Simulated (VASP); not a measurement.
All values below come from PBEsol GGA, VASP's PBE PAW potentials (set 64) (plane waves; VASP 6.6.1).

Input for VASP

**POSCAR**
```
PtTe2
1.0
  1.9364975194  -3.3541074382   0.0000000000
  1.9364975194   3.3541074382   0.0000000000
  0.0000000000   0.0000000000   4.4777534871
Te Pt
2 1
direct
  0.3333330000   0.6666670000   0.2868611383
  0.6666670000   0.3333330000   0.7131388617
  0.0000000000   0.0000000000   0.0000000000
```

### INCAR
```
SYSTEM  =  PtTe2
PREC  =  Accurate; ENCUT  =  500; LREAL  =  F
LASPH  =  T
EDIFF  =  1E-6; NELM  =  100; ALGO  =  Normal
LMAXMIX  =  6
ISMEAR  =  1; SIGMA  =  0.1
GGA  =  PS
IBRION  =  2; NSW  =  40; ISIF  =  3
EDIFFG  =  -0.02; PSTRESS  =  450
LWAVE  =  F; LCHARG  =  F
```

### KPOINTS
```
Automatic mesh
0
Gamma
9 9 7
0 0 0
```

POTCAR, in this order: Te Pt (PBE.64 set). Program: vasp_std.

Question: What will the output report for the number of irreducible k-points (NKPTS), largest plane-wave count, number of space-group operations, FFT grid (NGX, NGY, NGZ)?

Answer: 
```json
{
 "number of irreducible k-points (NKPTS)": "69",
 "largest_plane_wave_count": "1491",
 "number_of_space_group_operations": "12",
 "FFT grid (NGX, NGY, NGZ)": "28 × 28 × 36"
}
```

The compound is PtTe2 in the 1T layered structure. This run relaxes it under an external pressure of 45 GPa. Symmetry was kept, so distortions that lower it aren't found.
